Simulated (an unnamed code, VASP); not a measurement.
# AlGaHN2Cl3 (Cl-GaN-Cl chair under H-AlN-Cl chair, AC): VASP beside the unnamed code, part 2 of 2

One calculation is typed for both programs; each brings its own data sets and cutoff. How far apart do they land?  The cell is taken from a series of runs on this material, whose earlier steps may have relaxed or scaled it; both programs get it as it stands.

VASP 6.6.1 and the unnamed code.

So far: The structure; the unnamed code: relaxation, PBE with D3(BJ).

## (3) VASP: single point, PBE with D3(BJ)

Level of this step: PBE with D3(BJ); plane waves and PAW (Cl, N, Ga_d, Al, H) (VASP).

The same cell, functional, mesh and smearing now go to VASP, with its own data sets and cutoff.

Lines of VASP's logs that name or quote its potential files are left out.

INCAR

```
SYSTEM = AlGaHN2Cl3
PREC = Accurate
ENCUT = 520
EDIFF = 1E-06
NELM = 120
ISMEAR = -1
SIGMA = 0.05
LREAL = .FALSE.
ALGO = Normal
GGA = PE
IVDW = 12
NBANDS = 32
LORBIT = 11
LWAVE = .FALSE.
LCHARG = .FALSE.
ISIF = 2
LDIPOL = .TRUE.
IDIPOL = 3
DIPOL = 0.5 0.5 0.503
LVHAR = .TRUE.
LASPH = .TRUE.
GGA_COMPAT = .FALSE.
NELMDL = -8
KPAR = 2
```

POSCAR

```
AlGaHN2Cl3
1.0
    3.1762500000      0.0000000000      0.0000000000
   -1.5881250000      2.7507130000      0.0000000000
    0.0000000000      0.0000000000     54.2033330000
Cl N Ga Al H
3 2 1 1 1
Direct
    0.6666666061      0.3333332122      0.3929647647
    0.3333333939      0.6666667878      0.4780763759
    0.3333333939      0.6666667878      0.5352684308
    0.6666666061      0.3333332122      0.4248816212
    0.3333333939      0.6666667878      0.5671852873
    0.3333333939      0.6666667878      0.4367505039
    0.0000000000      0.0000000000      0.5789926793
    0.0000000000      0.0000000000      0.6070352353
```

KPOINTS

```
Automatic mesh
0
Gamma
12 12 1
0 0 0
```

Potentials, in the order of the species: Cl, N, Ga_d, Al and H (PBE family, release 64).

Launch:

```
$ mpirun -np 2 vasp_std
```

Numbers of over 12 decimals in the logs are rounded to 6 here.

Log:

```text
[banner, memory and clock lines left out]
running    2 mpi-ranks, on    1 nodes
 distrk:  each k-point on    1 cores,    2 groups
 distr:  one band on    1 cores,    1 groups

 POSCAR found type information on POSCAR ClN GaAlH
 POSCAR found :  5 types and       8 ions
 LDA part: xc-table for (Slater+PW92), standard interpolation
|                                                                             |
|           W    W    AA    RRRRR   N    N  II  N    N   GGGG   !!!           |
|           W    W   A  A   R    R  NN   N  II  NN   N  G    G  !!!           |
|           W    W  A    A  R    R  N N  N  II  N N  N  G       !!!           |
|           W WW W  AAAAAA  RRRRR   N  N N  II  N  N N  G  GGG   !            |
|           WW  WW  A    A  R   R   N   NN  II  N   NN  G    G                |
|           W    W  A    A  R    R  N    N  II  N    N   GGGG   !!!           |
|                                                                             |
|     One of the lattice vectors is very long (>50 A), but AMIN is rather     |
|     large. This can spoil convergence since charge sloshing might occur     |
|     along the long lattice vector. If problems with convergence are         |
|     observed, try to decrease AMIN to a smaller value (e.g. 0.01).          |
|     Note: This warning only applies if the self-consistency cycle is        |
|     used.                                                                   |
|                                                                             |

 POSCAR, INCAR and KPOINTS ok, starting setup
 FFT: planning ... GRIDC
 FFT: planning ... GRID_SOFT
 FFT: planning ... GRID
 WAVECAR not read
 entering main loop
       N       E                     dE             d eps       ncg     rms          rms(c)
DAV:   1     0.440544400628E+03    0.44054E+03   -0.18239E+04  1392   0.120E+03
DAV:   2     0.497471321484E+02   -0.39080E+03   -0.37139E+03  1720   0.260E+02
DAV:   3    -0.327505050598E+02   -0.82498E+02   -0.80201E+02  1560   0.126E+02
DAV:   4    -0.368585495862E+02   -0.41080E+01   -0.40560E+01  1760   0.364E+01
DAV:   5    -0.369446945937E+02   -0.86145E-01   -0.85901E-01  1552   0.468E+00
DAV:   6    -0.369501680668E+02   -0.54735E-02   -0.54730E-02  1912   0.109E+00
DAV:   7    -0.369502193097E+02   -0.51243E-04   -0.51239E-04  1632   0.104E-01
DAV:   8    -0.369502208429E+02   -0.15332E-05   -0.15329E-05  1848   0.191E-02    0.215E+01
DAV:   9    -0.330606746171E+02    0.38895E+01   -0.80695E+00  1848   0.323E+01    0.104E+01
DAV:  10    -0.330574731618E+02    0.32015E-02   -0.42362E+00  1432   0.108E+01    0.546E+00
DAV:  11    -0.330465386280E+02    0.10935E-01   -0.53753E-01  1656   0.576E+00    0.204E+00
DAV:  12    -0.330530755756E+02   -0.65369E-02   -0.21094E-01  1608   0.540E+00    0.891E-01
DAV:  13    -0.330290518560E+02    0.24024E-01   -0.14272E-01  1728   0.320E+00    0.511E-01
DAV:  14    -0.330204783403E+02    0.85735E-02   -0.16822E-02  1512   0.118E+00    0.447E-01
[...]
DAV:  25    -0.330189560845E+02   -0.63164E-04   -0.31930E-06  1088   0.136E-02    0.366E-03
DAV:  26    -0.330190109142E+02   -0.54830E-04   -0.57451E-06  1176   0.915E-03    0.528E-03
DAV:  27    -0.330190199800E+02   -0.90658E-05   -0.64853E-07   992   0.502E-03    0.328E-03
DAV:  28    -0.330190328913E+02   -0.12911E-04   -0.32866E-07   936   0.377E-03    0.181E-03
DAV:  29    -0.330190462740E+02   -0.13383E-04   -0.36765E-07   976   0.311E-03    0.999E-04
DAV:  30    -0.330190536033E+02   -0.73293E-05   -0.19110E-07   968   0.241E-03    0.157E-03
DAV:  31    -0.330190577304E+02   -0.41271E-05   -0.16415E-07   920   0.222E-03    0.870E-04
DAV:  32    -0.330190583120E+02   -0.58158E-06   -0.44522E-08  1064   0.111E-03
   1 F= -.34410331E+02 E0= -.34406863E+02  d E =-.693625E-02
```

From OUTCAR (step 3):

```text
ion  position               nearest neighbor table
   1  0.667  0.333  0.393-   4 1.73
   2  0.333  0.667  0.478-   6 2.24
   3  0.333  0.667  0.535-   5 1.73   7 3.00   7 3.00   7 3.00
   4  0.667  0.333  0.425-   1 1.73   6 1.94   6 1.94   6 1.94
   5  0.333  0.667  0.567-   3 1.73   7 1.94   7 1.94   7 1.94
   6  0.333  0.667  0.437-   4 1.94   4 1.94   4 1.94   2 2.24
   7  0.000  0.000  0.579-   8 1.52   5 1.94   5 1.94   5 1.94   3 3.00   3 3.00   3 3.00
   8  0.000  0.000  0.607-   7 1.52

  LATTYP: Found a hexagonal cell.
 ALAT       =     3.1762500000
 C/A-ratio  =    17.0651973239

 Subroutine GETGRP returns: Found  6 space group operations
 (whereof  6 operations were pure point group operations)

The static configuration has the point symmetry C_3v.

 Found     19 irreducible k-points:

   k-points           NKPTS =     19   k-points in BZ     NKDIM =     19   number of bands    NBANDS=     32

   dimension x,y,z NGX =    24 NGY =   24 NGZ =  420
   dimension x,y,z NGXF=    48 NGYF=   48 NGZF=  840

   ENCUT  =  520.0 eV  38.22 Ry    6.18 a.u.   5.91  5.91100.78*2*pi/ulx,y,z

   NELECT =      48.0000    total number of electrons

 k-points in reciprocal lattice and weights: Automatic mesh
   0.00000000  0.00000000  0.00000000       0.007
   0.08333333 -0.00000000  0.00000000       0.042
   0.16666667 -0.00000000  0.00000000       0.042
   0.25000000  0.00000000  0.00000000       0.042
   0.33333333 -0.00000000  0.00000000       0.042
   0.41666667 -0.00000000  0.00000000       0.042
   0.50000000  0.00000000  0.00000000       0.021
   0.08333333  0.08333333  0.00000000       0.042
   0.16666667  0.08333333  0.00000000       0.083
[...]
0.33333333  0.25000000  0.00000000       0.083
   0.33333333  0.33333333  0.00000000       0.014

 dipolmoment           0.000000      0.000000      0.162267 electrons x Angstroem

 average (electrostatic) potential at core
       1-100.4097       2 -97.7914       3 -98.7469       4 -74.0630       5 -71.7634
       6 -74.2799       7 -82.0088       8 -37.1517

 E-fermi :  -2.7460

 k-point     1 :       0.0000    0.0000    0.0000
  band No.  band energies     occupation
    ...
     21      -3.1018      1.99838
     22      -3.1018      1.99838
     23      -2.9550      1.96983
     24      -2.7460      1.00005
     25      -2.7460      1.00005
     26      -1.1231      0.00000
     27      -0.1903      0.00000
     28       0.5440      0.00000
     29       0.7482      0.00000
     30       1.0105      0.00000
    ...

 k-point     2 :       0.0833   -0.0000    0.0000
  band No.  band energies     occupation
    ...
     21      -3.4792      2.00000
     22      -3.1643      1.99953
     23      -3.0182      1.99139
     24      -2.8024      1.51057
     25      -2.7024      0.58931
     26      -0.8962      0.00000
     27      -0.0469      0.00000
     28       0.6812      0.00000
     29       0.8879      0.00000
     30       1.1976      0.00000
    ...

 k-point     3 :       0.1667   -0.0000    0.0000
  band No.  band energies     occupation
    ...
     20      -4.6260      2.00000
     21      -4.3072      2.00000
     22      -3.6624      2.00000
     23      -3.3288      1.99998
     24      -2.9510      1.96740
     25      -2.3068      0.00031
     26      -0.3743      0.00000
     27       0.2413      0.00000
     28       1.0715      0.00000
     29       1.2911      0.00000
    ...

 Edisp (eV)   -1.39127

  Total       6.52727     6.52727     2.96691     0.00000     0.00000    -0.00000
  in kB      22.08292    22.08292    10.03758     0.00000     0.00000    -0.00000
  external pressure =       18.07 kB  Pullay stress =        0.00 kB

  energy-cutoff  :      520.00
  volume of cell :      473.57
      direct lattice vectors                 reciprocal lattice vectors
     3.176250000  0.000000000  0.000000000     0.314836678  0.181771054  0.000000000
    -1.588125000  2.750713000  0.000000000     0.000000000  0.363542107  0.000000000
     0.000000000  0.000000000 54.203333000     0.000000000  0.000000000  0.018449050

 POSITION                                       TOTAL-FORCE (eV/Angst)
 -----------------------------------------------------------------------------------
      1.58813      0.91690     21.30000         0.000000      0.000000     -1.338390
      0.00000      1.83381     25.91333         0.000000     -0.000000     -1.592535
      0.00000      1.83381     29.01333        -0.000000      0.000000     -1.190967
      1.58813      0.91690     23.03000         0.000000      0.000000      0.488132
      0.00000      1.83381     30.74333        -0.000000      0.000000      1.054245
      0.00000      1.83381     23.67333         0.000000     -0.000000      2.411595
      0.00000      0.00000     31.38333         0.000000     -0.000000     -0.726456
      0.00000      0.00000     32.90333         0.000000      0.000000      0.894377
 -----------------------------------------------------------------------------------
    total drift:                                0.000001     -0.000465     -0.000048

  FREE ENERGIE OF THE ION-ELECTRON SYSTEM (eV)
  ---------------------------------------------------
  free  energy   TOTEN  =       -34.4103308907 eV

  energy  without entropy=      -34.4033946419  energy(sigma->0) =      -34.40686277

 vacuum level on the upper side and lower side of the slab         4.007         0.646

 total charge
# of ion       s       p       d       tot
------------------------------------------
    1        1.615   3.472   0.000   5.088
    2        1.613   3.495   0.000   5.108
    3        1.619   3.453   0.000   5.072
    4        1.244   2.490   0.000   3.734
    5        1.235   2.542   0.000   3.777
    6        0.790   0.850  10.157  11.796
    7        0.392   0.432   0.000   0.825
    8        0.572   0.009   0.000   0.581
--------------------------------------------------
tot          9.080  16.744  10.157  35.980

[... 3 further parts left out ...]
```

## (4) Comparison

Known differences besides the PAW data sets themselves: the unnamed code cuts the interaction across the vacuum, VASP repeats the sheet with a dipole correction; the cutoff is 420 eV in the unnamed code and 520 eV in VASP. Total energies have different zeros and are not compared.

Forces (eV/Å; atoms numbered as in POSCAR):

| atom | unnamed code x, y, z | VASP x, y, z |
| --- | --- | --- |
| Cl1 | 0.000, 0.000, -1.475 | 0.000, 0.000, -1.338 |
| Cl2 | 0.000, 0.000, -1.574 | 0.000, 0.000, -1.593 |
| Cl3 | 0.000, 0.000, -1.334 | 0.000, 0.000, -1.191 |
| N4 | 0.000, 0.000, 0.650 | 0.000, 0.000, 0.488 |
| N5 | 0.000, 0.000, 1.195 | 0.000, 0.000, 1.054 |
| Ga6 | 0.000, 0.000, 2.370 | 0.000, 0.000, 2.412 |
| Al7 | 0.000, 0.000, -0.724 | 0.000, 0.000, -0.726 |
| H8 | 0.000, 0.000, 0.892 | 0.000, 0.000, 0.894 |

The forces differ by 60 meV/Å r.m.s., which is 7.8 % of the r.m.s. force of 0.77 eV/Å (both taken over all components).

## (5) Outcome

| Quantity | Value |
| --- | --- |
| r.m.s. force difference (single point, PBE with D3(BJ)) | 7.8 % of the r.m.s. force |

In words: The r.m.s. force difference is 7.8 % of the r.m.s. force (single point, PBE with D3(BJ)), beyond the 3 % picked in this series as the mark of a large difference. No further run finished for the single point, PBE with D3(BJ) pair, so its cause stays open. 1 further run on this material is not shown. How closely two codes agree says nothing of how well the functional describes the real material.

[Lines on the potential files, build, host, timing and source positions are cut from VASP's logs without a mark.]

[Logs are printed without paths, hosts, clocks, repeated set-up lines and the standing remarks that a program may print on its own settings, such as how far it seeks lower states.]

[Hosts, paths, dates, database ids (printed as entryN), source tags and the programs' standing remarks are cut or masked in the printed files.]
